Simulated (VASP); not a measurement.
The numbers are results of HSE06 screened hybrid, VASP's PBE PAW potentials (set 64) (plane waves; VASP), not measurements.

A VASP calculation is set up with these files.

**INCAR**
```
AEXX  =  0.25
ALGO  =  Normal
EDIFF  =  1E-5
ENCUT  =  400
GGA  =  PE
HFSCREEN  =  0.2
ISIF  =  0
ISMEAR  =  0
ISYM  =  0
LASPH  =  .TRUE.
LCHARG  =  .FALSE.
LHFCALC  =  .TRUE.
LMAXMIX  =  4
LREAL  =  Auto
LWAVE  =  .FALSE.
NELECT  =  286.0
NELM  =  50
NELMIN  =  4
PREC  =  Normal
PRECFOCK  =  Fast
SIGMA  =  0.05
SYSTEM  =  BeGa35N36
```

**KPOINTS**
```
Automatic
0
gamma
 1 1 1
0 0 0
```

### POSCAR
```
BeGa35N36
9.7366360
  0.4999999890  -0.8660253723   0.0000000000
  0.4999999890   0.8660253723   0.0000000000
  0.0000000000   0.0000000000   1.0841818448
Ga N Be
35 36 1
Direct
  0.2222918581   0.1113565807   0.2500041390
  0.1117205087   0.2234051431   0.9998777156
  0.2221747125   0.1111474861   0.7501973916
  0.1152048101   0.2266859214   0.4998724794
  0.2253595496   0.4459334062   0.2557852765
  0.1116701020   0.5548275732   0.0000168591
  0.2267123172   0.4465187556   0.7454028992
  0.1151861656   0.5547642209   0.4997923292
  0.2222940318   0.7774716080   0.2501352326
  0.1109590661   0.8887504958   0.9998181564
  0.2220437027   0.7771792435   0.7502466753
  0.1108425703   0.8886240854   0.5003401181
  0.5552950689   0.1108803793   0.2505923033
  0.4449651800   0.2234029259   0.9999231990
  0.5551883855   0.1106950934   0.7499290390
  0.4444687419   0.2265388034   0.4998896048
  0.5535784608   0.4458071318   0.2559265968
  0.4443237722   0.5554049484   0.9995117832
  0.5527815387   0.4464885622   0.7452790060
  0.5537424467   0.7742859587   0.2559145990
  0.4450020654   0.8880334635   0.0000350356
  0.5528159739   0.7725774615   0.7453494501
  0.4445816508   0.8840580857   0.4999012815
  0.8888268606   0.1109223818   0.2505852355
  0.7776587655   0.2221213316   0.0000388991
  0.8887009098   0.1107857585   0.7498593931
  0.7775129225   0.2219497020   0.4997758528
  0.8887044994   0.4444144843   0.2505617939
  0.7761635057   0.5548294223   0.0000233634
  0.8886295272   0.4442840621   0.7499487040
  0.7726158635   0.5547739363   0.4997871537
  0.8883037926   0.7774283280   0.2500661012
  0.7762539902   0.8879719168   0.9999574833
  0.8881460505   0.7772040924   0.7502203921
  0.7725425341   0.8840140873   0.4998597712
  0.2217616265   0.1105615609   0.4380010762
  0.1116894776   0.2235574077   0.1889072797
  0.2221958767   0.1111974638   0.9385886828
  0.1108344597   0.2217134604   0.6881147542
  0.2361279128   0.4512671754   0.4434850383
  0.1116374994   0.5546741556   0.1889871059
  0.2227662962   0.4446931110   0.9352867109
  0.1107188916   0.5554064267   0.6880711452
  0.2218345005   0.7776227217   0.4380971746
  0.1109239318   0.8887350025   0.1881028825
  0.2222518620   0.7775505378   0.9386501590
  0.1108025940   0.8885495342   0.6886556428
  0.5545391964   0.1103520221   0.4388610661
  0.4450842569   0.2235087708   0.1889255804
  0.5552656139   0.1108463731   0.9384650399
  0.4439727469   0.2215954290   0.6881210421
  0.5480136102   0.4511156501   0.4436020494
  0.4442625553   0.5554181106   0.1865865465
  0.5549872952   0.4446439894   0.9352245527
  0.4441052400   0.5551964697   0.6733895882
  0.5480796206   0.7631133473   0.4435781934
  0.4450643871   0.8880004725   0.1890078161
  0.5550313927   0.7768992241   0.9352462804
  0.4439527116   0.8885704678   0.6881751129
  0.8889343614   0.1104011918   0.4388649103
  0.7776255925   0.2220895899   0.1883756132
  0.8888238812   0.1108691128   0.9384369324
  0.7775384103   0.2219510921   0.6883767988
  0.8889159286   0.4448637704   0.4388345930
  0.7759969997   0.5545671181   0.1890137363
  0.8887985071   0.4445589841   0.9384886466
  0.7776583780   0.5554315161   0.6880652284
  0.8888196000   0.7775671468   0.4380665050
  0.7761196457   0.8880420590   0.1889942720
  0.8884909294   0.7775437920   0.9386237215
  0.7777010542   0.8886076688   0.6881647561
  0.4440412550   0.5549922371   0.5020924526
```

POTCAR, in this order: Ga N Be (PBE.64 set). Program: vasp_gam. Read from the step before: WAVECAR.

The resulting files:

**OUTCAR**
```
 ion  position               nearest neighbor table
   1  0.222  0.111  0.250-  36 1.98  49 1.99  37 1.99  45 1.99  16 3.24   4 3.24  14 3.24   2 3.24
                            10 3.24  17 3.24  12 3.24   5 3.24  13 3.24  24 3.24   9 3.25  32 3.25
   2  0.112  0.223  1.000-  38 1.99  42 1.99  62 1.99  37 2.00   6 3.23  18 3.24   3 3.24   1 3.24
                            26 3.24  14 3.24  24 3.25  25 3.25  10 3.25  33 3.27   7 3.28   5 3.29
   3  0.222  0.111  0.750-  51 1.98  39 1.98  47 1.99  38 1.99  10 3.23   2 3.24  12 3.24  14 3.24
                            16 3.24   4 3.24  19 3.24   7 3.24  15 3.24  26 3.25  11 3.25  34 3.25
   4  0.115  0.227  0.500-  40 1.99  39 1.99  36 1.99  60 2.01   5 3.17   7 3.19   8 3.19  16 3.21
                             1 3.24   3 3.24  24 3.25  26 3.26  27 3.27  12 3.27  35 3.34
   5  0.225  0.446  0.256-  40 1.98  53 1.99  37 2.00  41 2.00   8 3.17   4 3.17  17 3.20  20 3.20
                             1 3.24   9 3.24  24 3.27  28 3.27  18 3.28   6 3.29   2 3.29
   6  0.112  0.555  0.000-  46 1.99  42 1.99  66 1.99  41 1.99   2 3.23  11 3.24  18 3.24   9 3.24
                            30 3.24  21 3.24  28 3.24  25 3.25  10 3.25  29 3.27   7 3.28   5 3.29
   7  0.227  0.447  0.745-  55 1.98  39 1.99  43 1.99  42 2.00  22 3.17  19 3.17   4 3.19   8 3.19
                            11 3.24   3 3.24  18 3.25   2 3.28  26 3.28  30 3.28   6 3.28
   8  0.115  0.555  0.500-  40 1.99  43 1.99  44 1.99  64 2.01   5 3.17   7 3.19   4 3.19  23 3.21
                             9 3.24  11 3.24  28 3.25  30 3.26  27 3.26  12 3.27  31 3.34
   9  0.222  0.777  0.250-  44 1.98  57 1.99  41 1.99  45 1.99  23 3.24   8 3.24   6 3.24  21 3.24
                            12 3.24  10 3.24  20 3.24   5 3.24  13 3.24  28 3.25   1 3.25  32 3.25
  10  0.111  0.889  1.000-  38 1.98  70 1.98  46 1.98  45 1.99   3 3.23  11 3.24  34 3.24   1 3.24
                            32 3.24   9 3.24   2 3.25   6 3.25  33 3.26  14 3.26  29 3.26  21 3.26
  11  0.222  0.777  0.750-  43 1.98  59 1.98  47 1.99  46 1.99  10 3.24   6 3.24  12 3.24  21 3.24
                            23 3.24   8 3.24   7 3.24  22 3.24  30 3.24  15 3.25   3 3.25  34 3.25
  12  0.111  0.889  0.500-  36 1.98  44 1.98  68 1.98  47 1.99   3 3.24  11 3.24  34 3.24   9 3.24
                            32 3.24   1 3.24  16 3.27   4 3.27  35 3.27  23 3.27   8 3.27  31 3.27
...
```

File OSZICAR:
```
       N       E                     dE             d eps       ncg     rms          rms(c)
DAV:   1    -0.527899165939E+03   -0.52790E+03   -0.22062E+01   360   0.123E+01    0.945E+00
DAV:   2    -0.528061367427E+03   -0.16220E+00   -0.69484E-01   448   0.145E+00    0.643E+00
DAV:   3    -0.528035262930E+03    0.26104E-01   -0.22047E-02   416   0.385E-01    0.381E+00
DAV:   4    -0.528086713324E+03   -0.51450E-01   -0.26087E-02   424   0.342E-01    0.230E+00
DAV:   5    -0.528088111065E+03   -0.13977E-02   -0.15875E-02   416   0.290E-01    0.130E+00
DAV:   6    -0.528082259286E+03    0.58518E-02   -0.36413E-03   424   0.169E-01    0.738E-01
DAV:   7    -0.528080399181E+03    0.18601E-02   -0.23557E-03   408   0.116E-01    0.406E-01
DAV:   8    -0.528079829023E+03    0.57016E-03   -0.68814E-04   464   0.741E-02    0.226E-01
DAV:   9    -0.528079676656E+03    0.15237E-03   -0.45016E-04   416   0.547E-02    0.123E-01
DAV:  10    -0.528079640615E+03    0.36042E-04   -0.10180E-04   408   0.262E-02    0.687E-02
DAV:  11    -0.528079629808E+03    0.10806E-04   -0.57618E-05   360   0.181E-02    0.378E-02
DAV:  12    -0.528079629704E+03    0.10452E-06   -0.20399E-05   216   0.120E-02
   1 F= -.52807963E+03 E0= -.52807962E+03  d E =-.181758E-04
```

### OUTCAR
```
------------------------ aborting loop because EDIFF is reached ----------------------------------------
  volume of cell :      866.68
      direct lattice vectors                 reciprocal lattice vectors
     4.868317893 -8.432173817  0.000000000     0.102704879 -0.059296690  0.000000000
     4.868317893  8.432173817  0.000000000     0.102704879  0.059296690  0.000000000
     0.000000000  0.000000000 10.556283981     0.000000000  0.000000000  0.094730305
  FREE ENERGIE OF THE ION-ELECTRON SYSTEM (eV)
  ---------------------------------------------------
  free  energy   TOTEN  =      -528.0796297040 eV

  energy  without entropy=     -528.0796115282  energy(sigma->0) =     -528.07962062

  exchange ACFDT corr.  =         0.00000000  see jH, gK, PRB 81, 115126
```
(Selected blocks of OUTCAR.)

### OUTCAR
```
 val. band max:        1.7217680652   @ k =   0.0000   0.0000   0.0000

 cond. band min:       2.0070137243   @ k =   0.0000   0.0000   0.0000


 Fermi energy:         1.8651342685

 k-point     1 :       0.0000    0.0000    0.0000
  band No.  band energies     occupation
      1     -15.2380      2.00000
      2     -14.3519      2.00000
      3     -14.3022      2.00000
      4     -13.9619      2.00000
      5     -13.9395      2.00000
      6     -13.9359      2.00000
      7     -13.8680      2.00000
      8     -13.8646      2.00000
      9     -13.7712      2.00000
     10     -13.2747      2.00000
     11     -13.2540      2.00000
     12     -13.2515      2.00000
     13     -13.2506      2.00000
     14     -13.2412      2.00000
     15     -13.2389      2.00000
     16     -13.2170      2.00000
     17     -13.2089      2.00000
     18     -13.1338      2.00000
     19     -13.1206      2.00000
     20     -13.1138      2.00000
     21     -13.0518      2.00000
     22     -12.9138      2.00000
     23     -12.4978      2.00000
     24     -12.4792      2.00000
     25     -12.4767      2.00000
     26     -12.4760      2.00000
     27     -12.4507      2.00000
     28     -12.4167      2.00000
     29     -12.4085      2.00000
     30     -12.3793      2.00000
     31     -12.3677      2.00000
     32     -12.3526      2.00000
     33     -12.3389      2.00000
     34     -12.2256      2.00000
     35     -12.1996      2.00000
     36     -12.1650      2.00000
     37      -5.4113      2.00000
     38      -4.5848      2.00000
     39      -4.5842      2.00000
     40      -4.5606      2.00000
     41      -4.5444      2.00000
     42      -4.3897      2.00000
     43      -4.3587      2.00000
     44      -4.3566      2.00000
     45      -4.2968      2.00000
     46      -4.2966      2.00000
     47      -4.2672      2.00000
     48      -4.0541      2.00000
     49      -4.0413      2.00000
     50      -4.0349      2.00000
     51      -4.0298      2.00000
...
```

The cell is charged, with a uniform compensating background. The supercell is sampled at Γ alone, which is coarse: total energies, pressure and levels can be off, energies of defects by several tenths of an eV.

The cell is a supercell with a defect, built from GaN (wurtzite): Be_Ga, charge +1. The level that VASP labels the conduction band minimum, at 2.01 eV, is an acceptor state emptied of its electrons, not GaN's conduction band: the next empty level lies at 4.67 eV. The distance between the two printed band edges is thus not GaN's band gap. The cell's shape comes from a PBE relaxation. The run is not spin-polarised, so no state with unpaired spins was tried.
